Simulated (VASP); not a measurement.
Computed with HSEsol screened hybrid, VASP's PBE PAW potentials (set 64) (plane waves; VASP).

A VASP calculation is set up with these files.

### KPOINTS
```
Automatic mesh
0
Gamma
8 8 8
0 0 0
```

**POSCAR**
```
BAs
1
    0.0000000000     2.3590564192     2.3590564192
    2.3590564192     0.0000000000     2.3590564192
    2.3590564192     2.3590564192     0.0000000000
B As
1 1
Direct
  0.0000000000   0.0000000000   0.0000000000
  0.2500000000   0.2500000000   0.2500000000
```

INCAR:
```
SYSTEM = BAs
GGA = PS
PRECFOCK = Fast
ALGO = Normal   ! blocked Davidson
LWAVE = .False.
LASPH = .True.   ! aspherical one-centre terms
AEXX = 0.25
LCHARG = .False.
LHFCALC = .True.
NELM = 60   ! most electronic steps
LMAXMIX = 4   ! l cut-off of mixed one-centre charges
EDIFF = 1E-6
ENCUT = 520   ! plane-wave cut-off (eV)
PREC = Accurate
HFSCREEN = 0.2   ! 1/Angstrom
LREAL = .False.   ! projection in real space or not
ISMEAR = 0
ISIF = 2   ! forces and stress, cell fixed
ISYM = 3
SIGMA = 0.05   ! width (eV)
```

POTCAR, in this order: B As (PBE.64 set). Program: vasp_std. Read from the step before: WAVECAR.

What VASP printed:

OSZICAR:
```
       N       E                     dE             d eps       ncg     rms          rms(c)
DAV:   1    -0.138178656809E+02   -0.13818E+02   -0.48930E-01   592   0.637E+00    0.245E+00
DAV:   2    -0.138177218111E+02    0.14387E-03   -0.43867E-03   592   0.547E-01    0.159E+00
DAV:   3    -0.138166492701E+02    0.10725E-02   -0.26576E-03   512   0.317E-01    0.936E-01
DAV:   4    -0.138164869900E+02    0.16228E-03   -0.45972E-04   576   0.141E-01    0.541E-01
DAV:   5    -0.138164106320E+02    0.76358E-04   -0.35649E-05   632   0.490E-02    0.307E-01
DAV:   6    -0.138163815035E+02    0.29128E-04   -0.18530E-05   576   0.279E-02    0.172E-01
DAV:   7    -0.138163730154E+02    0.84881E-05   -0.62208E-06   528   0.164E-02    0.959E-02
DAV:   8    -0.138163704325E+02    0.25829E-05   -0.11535E-06   272   0.878E-03    0.542E-02
DAV:   9    -0.138163696086E+02    0.82393E-06   -0.41061E-07   264   0.596E-03
   1 F= -.13816370E+02 E0= -.13816370E+02  d E =-.812821E-13
```

File OUTCAR:
```
------------------------ aborting loop because EDIFF is reached ----------------------------------------
  FORCE on cell =-STRESS in cart. coord.  units (eV):
  Direction    XX          YY          ZZ          XY          YZ          ZX
  --------------------------------------------------------------------------------------
  Total        0.4800840      0.4800840      0.4800840      0.0000000      0.0000000      0.0000000
  in kB       29.2942831     29.2942831     29.2942831      0.0000000      0.0000000      0.0000000
  external PRESSURE =      29.2942831 kB  Pullay stress =       0.0000000 kB
  volume of cell :       26.26
      direct lattice vectors                 reciprocal lattice vectors
     0.000000000  2.359056419  2.359056419    -0.211949149  0.211949149  0.211949149
     2.359056419  0.000000000  2.359056419     0.211949149 -0.211949149  0.211949149
     2.359056419  2.359056419  0.000000000     0.211949149  0.211949149 -0.211949149
  FREE ENERGIE OF THE ION-ELECTRON SYSTEM (eV)
  ---------------------------------------------------
  free  energy   TOTEN  =       -13.8163696086 eV

  energy  without entropy=      -13.8163696086  energy(sigma->0) =      -13.81636961

  exchange ACFDT corr.  =         0.00000000  see jH, gK, PRB 81, 115126
```
(Selected blocks of OUTCAR.)

File OUTCAR:
```
 val. band max:        6.0624122558   @ k =   0.0000   0.0000   0.0000

 cond. band min:       7.8345735485   @ k =   0.3750   0.3750   0.0000


 Fermi energy:         6.2938913117

 k-point     1 :       0.0000    0.0000    0.0000
  band No.  band energies     occupation
      1     -11.2974      2.00000
      2       6.0624      2.00000
      3       6.0624      2.00000
      4       6.0624      2.00000
      5      10.2151      0.00000
      6      10.2151      0.00000
      7      10.2151      0.00000
      8      12.4467      0.00000

 k-point     2 :       0.1250    0.0000    0.0000
  band No.  band energies     occupation
      1     -11.0054      2.00000
      2       3.9118      2.00000
      3       5.5788      2.00000
      4       5.5788      2.00000
      5      10.4712      0.00000
      6      10.8564      0.00000
      7      10.8564      0.00000
      8      13.6127      0.00000

 k-point     3 :       0.2500    0.0000    0.0000
  band No.  band energies     occupation
      1     -10.1516      2.00000
      2       0.5185      2.00000
      3       4.7722      2.00000
      4       4.7722      2.00000
      5      10.2061      0.00000
      6      11.7306      0.00000
      7      11.7306      0.00000
      8      15.4894      0.00000

 k-point     4 :       0.3750    0.0000    0.0000
  band No.  band energies     occupation
      1      -8.8678      2.00000
      2      -2.4669      2.00000
      3       4.1973      2.00000
      4       4.1973      2.00000
      5       9.9394      0.00000
      6      11.8674      0.00000
      7      11.8674      0.00000
      8      16.1446      0.00000

 k-point     5 :       0.5000    0.0000    0.0000
  band No.  band energies     occupation
      1      -7.9551      2.00000
      2      -3.9653      2.00000
      3       3.9974      2.00000
      4       3.9974      2.00000
      5       9.8451      0.00000
      6      11.7855      0.00000
      7      11.7855      0.00000
...
```

The compound is BAs in the zinc blende structure. This cell is one point of a volume scan, at 0.94 of the reference volume. The cell's shape comes from a PBE relaxation.
